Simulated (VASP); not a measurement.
# ZrCu (Pm-3m) in VASP: a series of runs

Runs on ZrCu. Level: PBEsol. Tasks: single point.

All numbers are computed with VASP 6.6.1; they aren't measurements. Logs are shortened: lines on timing, memory, paths and dates and some standing lists are left out, and cuts for length are marked.

### 1 The cell of the first run

Symmetry: Pm-3m, No. 221, cubic system. The conventional cell has a = 3.181 Å, b = 3.181 Å, c = 3.181 Å, α = 90.00°, β = 90.00°, γ = 90.00°. Zr (site symmetry m-3m) has 8 Cu at 2.75 Å and 6 Zr at 3.18 Å within 3.6 Å. Cu (site symmetry m-3m) has 8 Zr at 2.75 Å and 6 Cu at 3.18 Å within 3.6 Å.

### 2 Single point, PBEsol (16.09 Å³/atom)

File INCAR:

```
SYSTEM = ZrCu
PREC = Accurate
ENCUT = 520
EDIFF = 1E-7
ISMEAR = 0
SIGMA = 0.05
LREAL = .False.
LASPH = .True.
NELM = 60
ALGO = Normal
ISIF = 2
LWAVE = .False.
LCHARG = .False.
GGA = PS
NBANDS = 18
```

File KPOINTS:

```
regular mesh
0
Gamma
  10 10 10
  0 0 0
```

File POSCAR:

```
ZrCu
1.0
    3.1808623836      0.0000000000      0.0000000000
    0.0000000000      3.1808623836      0.0000000000
    0.0000000000      0.0000000000      3.1808623836
Zr Cu
1 1
Direct
    0.0000000000      0.0000000000      0.0000000000
    0.5000000000      0.5000000000      0.5000000000
```

Potentials or basis: VASP PAW PBE potentials, release 64 (Zr_sv, Cu).

On the command line:

```bash
> cat potpaw_PBE.64/Zr_sv/POTCAR potpaw_PBE.64/Cu/POTCAR > POTCAR
> mpirun -np 1 vasp_std > vasp.out
```

OUTCAR:

```text
SYSTEM = ZrCu
   PREC = Accurate
   ENCUT = 520
   EDIFF = 1E-7
   ISMEAR = 0
   LREAL = .False.
   LASPH = .True.
   NELM = 60
   ISIF = 2
   GGA = PS

 ion  position               nearest neighbor table
   1  0.000  0.000  0.000-   2 2.75   2 2.75   2 2.75   2 2.75   2 2.75   2 2.75   2 2.75   2 2.75

   2  0.500  0.500  0.500-   1 2.75   1 2.75   1 2.75   1 2.75   1 2.75   1 2.75   1 2.75   1 2.75

  LATTYP: Found a simple cubic cell.
 ALAT       =     3.1808623836

  Lattice vectors:

 A1 = (   3.1808623836,   0.0000000000,   0.0000000000)
 A2 = (   0.0000000000,   3.1808623836,   0.0000000000)
 A3 = (   0.0000000000,   0.0000000000,   3.1808623836)

Analysis of symmetry for initial positions (statically):
=====================================================================
 Subroutine PRICEL returns:
 Original cell was already a primitive cell.

 Routine SETGRP: Setting up the symmetry group for a
 simple cubic supercell.

 Subroutine GETGRP returns: Found 48 space group operations
 (whereof 48 operations were pure point group operations)
 out of a pool of 48 trial point group operations.

The static configuration has the point symmetry O_h .

Analysis of symmetry for dynamics (positions and initial velocities):
=====================================================================
 Subroutine PRICEL returns:
 Original cell was already a primitive cell.

 Routine SETGRP: Setting up the symmetry group for a
 simple cubic supercell.

 Subroutine GETGRP returns: Found 48 space group operations
 (whereof 48 operations were pure point group operations)
 out of a pool of 48 trial point group operations.

The dynamic configuration has the point symmetry O_h .

 Subroutine INISYM returns: Found 48 space group operations
 (whereof 48 operations are pure point group operations),
 and found     1 'primitive' translations

----------------------------------------------------------------------------------------

                                     Primitive cell

  volume of cell :      32.1836

  direct lattice vectors                    reciprocal lattice vectors
     3.180862384  0.000000000  0.000000000     0.314380152  0.000000000  0.000000000
     0.000000000  3.180862384  0.000000000     0.000000000  0.314380152  0.000000000
     0.000000000  0.000000000  3.180862384     0.000000000  0.000000000  0.314380152

  length of vectors
     3.180862384  3.180862384  3.180862384     0.314380152  0.314380152  0.314380152

[... 79 lines left out ...]
   NELM   =     60;   NELMIN=  2; NELMDL= -5     # of ELM steps
   EDIFF  = 0.1E-06   stopping-criterion for ELM
   LREAL  =      F    real-space projection
   EDIFFG = 0.1E-05   stopping-criterion for IOM
   NSW    =      0    number of steps for IOM
   IBRION =     -1    ionic relax: 0-MD 1-quasi-New 2-CG
   NFREE  =      0    steps in history (QN), initial steepest desc. (CG)
   ISIF   =      2    stress and relaxation
   ISYM   =      2    0-nonsym 1-usesym 2-fastsym
   POTIM  = 0.5000    time-step for ionic-motion
   TEBEG  =    0.0;   TEEND  =   0.0 temperature during run
   PSTRESS=    0.0 pullay stress
   NELECT =      23.0000    total number of electrons
   NUPDOWN=      -1.0000    fix difference up-down
   EMIN   =  10.00;   EMAX   =-10.00  energy-range for DOS
   EFERMI =   0.00;   METHOD = LEGACY
   ISMEAR =     0;   SIGMA  =   0.05  broadening in eV -4-tet -1-fermi 0-gaus
   EFERMI_NEDOS =   21; number of points for ismear=-14 and -15
   IALGO  =     38    algorithm
   IMIX   =      4    mixing-type and parameters
     AMIX     =   0.40;   BMIX     =  1.00
     AMIX_MAG =   1.60;   BMIX_MAG =  1.00
  volume/ion in A,a.u.               =      16.09       108.59
  Fermi-wavevector in a.u.,A,eV,Ry     =   1.463657  2.765910 29.147638  2.142291
  Thomas-Fermi vector in A             =   2.579726
   LORBIT       =      0    0 simple, 1 ext, 2 COOP (PROOUT), +10 PAW based schemes
   GGA     = PS    functional components
   LHFCALC =     F    Hartree Fock is set to
   AEXX    =    0.0000 exact exchange contribution
   IVDW    =     0    specifies the selected vdW correction
   LEPSILON=     F    determine dielectric tensor
   LRPA    =     F    only Hartree local field effects (RPA)
 non-spin polarized calculation
 Gauss-broadening in eV      SIGMA  =   0.05
  energy-cutoff  :      520.00
  volume of cell :       32.18
 maximum number of plane-waves:       912
 NGX is ok and might be reduce to    24
   NGX = 11   NGY = 11   NGZ = 11

 number of electron      23.0000033 magnetization

 Free energy of the ion-electron system (eV)
  ---------------------------------------------------
  ext. energy  EPLUGINS =         0.00000000
  ---------------------------------------------------
  free energy    TOTEN  =       -13.58805135 eV

  energy without entropy =      -13.58496775  energy(sigma->0) =      -13.58650955

 E-fermi :   9.4195     XC(G=0): -12.2400

 val. band max:        9.4099334421   @ k =   0.2000   0.1000   0.1000
 cond. band min:       9.4322469720   @ k =   0.4000   0.2000   0.0000
 fundamental gap:      0.0223135299
 Fermi energy:         9.4194748184

 k-point     1 :       0.0000    0.0000    0.0000
  band No.  band energies     occupation
      1     -39.1435      2.00000
      2     -16.9582      2.00000
      3     -16.9582      2.00000
      4     -16.9582      2.00000
      5       1.9078      2.00000
      6       4.9516      2.00000
[... 481 lines left out ...]
      5       3.8081      2.00000
      6       5.4862      2.00000
[... 10 lines left out ...]
     17      19.5195      0.00000
     18      19.9544      0.00000

 [... further k-points ...]

------------------------ aborting loop because EDIFF is reached ----------------------------------------

  FORCE on cell =-STRESS in cart. coord.  units (eV):
  Direction    XX          YY          ZZ          XY          YZ          ZX
  --------------------------------------------------------------------------------------
  -------------------------------------------------------------------------------------
  Total        1.2167791      1.2167791      1.2167791      0.0000000      0.0000000     -0.0000000
  in kB       60.5741982     60.5741982     60.5741982      0.0000000      0.0000000     -0.0000000
  external PRESSURE =      60.5741982 kB  Pullay stress =       0.0000000 kB

 VOLUME and BASIS-vectors are now :
 -----------------------------------------------------------------------------
  energy-cutoff  :      520.00
  volume of cell :       32.18
      direct lattice vectors                 reciprocal lattice vectors
     3.180862384  0.000000000  0.000000000     0.314380152  0.000000000  0.000000000
     0.000000000  3.180862384  0.000000000     0.000000000  0.314380152  0.000000000
     0.000000000  0.000000000  3.180862384     0.000000000  0.000000000  0.314380152

 POSITION                                       TOTAL-FORCE (eV/Angst)
 -----------------------------------------------------------------------------------
      0.00000      0.00000      0.00000         0.000000      0.000000      0.000000
      1.59043      1.59043      1.59043         0.000000      0.000000      0.000000
 -----------------------------------------------------------------------------------
    total drift:                                0.000000      0.000000     -0.000000

  FREE ENERGIE OF THE ION-ELECTRON SYSTEM (eV)
  ---------------------------------------------------
  free  energy   TOTEN  =       -13.5880513531 eV

  energy  without entropy=      -13.5849677499  energy(sigma->0) =      -13.58650955
```

OSZICAR:

```text
N       E                     dE             d eps       ncg     rms          rms(c)
DAV:   1     0.187041291051E+03    0.18704E+03   -0.11759E+04  2048   0.175E+03
DAV:   2    -0.439470508401E+01   -0.19144E+03   -0.18478E+03  2106   0.371E+02
DAV:   3    -0.152181665883E+02   -0.10823E+02   -0.10523E+02  2730   0.966E+01
DAV:   4    -0.157300204485E+02   -0.51185E+00   -0.50894E+00  3160   0.162E+01
DAV:   5    -0.157421523294E+02   -0.12132E-01   -0.12122E-01  2580   0.207E+00    0.197E+01
DAV:   6    -0.173337619283E+02   -0.15916E+01   -0.49687E+01  2134   0.156E+02    0.117E+01
DAV:   7    -0.136859364624E+02    0.36478E+01   -0.97325E+00  2168   0.577E+01    0.399E+00
DAV:   8    -0.138191634481E+02   -0.13323E+00   -0.21929E+00  2988   0.295E+01    0.435E+00
DAV:   9    -0.135868259182E+02    0.23234E+00   -0.11430E+00  2584   0.231E+01    0.633E-01
DAV:  10    -0.135892159253E+02   -0.23900E-02   -0.40292E-02  2926   0.239E+00    0.418E-01
DAV:  11    -0.135881840820E+02    0.10318E-02   -0.20074E-03  2968   0.671E-01    0.124E-01
DAV:  12    -0.135880634961E+02    0.12059E-03   -0.46255E-04  3252   0.344E-01    0.364E-02
DAV:  13    -0.135880524740E+02    0.11022E-04   -0.67256E-05  2772   0.163E-01    0.193E-02
DAV:  14    -0.135880513618E+02    0.11122E-05   -0.74145E-06  2634   0.246E-02    0.344E-03
DAV:  15    -0.135880514633E+02   -0.10149E-06   -0.10435E-06  3030   0.971E-03    0.223E-03
DAV:  16    -0.135880513425E+02    0.12081E-06   -0.10689E-07  1376   0.471E-03    0.626E-04
DAV:  17    -0.135880513531E+02   -0.10603E-07   -0.32757E-08  1204   0.249E-03
   1 F= -.13588051E+02 E0= -.13586510E+02  d E =-.308360E-02
```

It took 17 s on 1 thread of Oxide Virtual Turin-like, shared host; peak memory 0.12 GiB.

What came out:

- Free energy: -13.5881 eV
- Pressure: 6.1 GPa
- Band gap on the k mesh: zero (an odd number of electrons rules out a gap without spin polarisation)

Caveat: the cell stands under pressure; the PAW data sets were made with another functional, which shifts forces and pressure a little.

(Part 1 of 2 ends here.)

The gap in the log of VASP goes by the Fermi energy; the results here count the filled bands.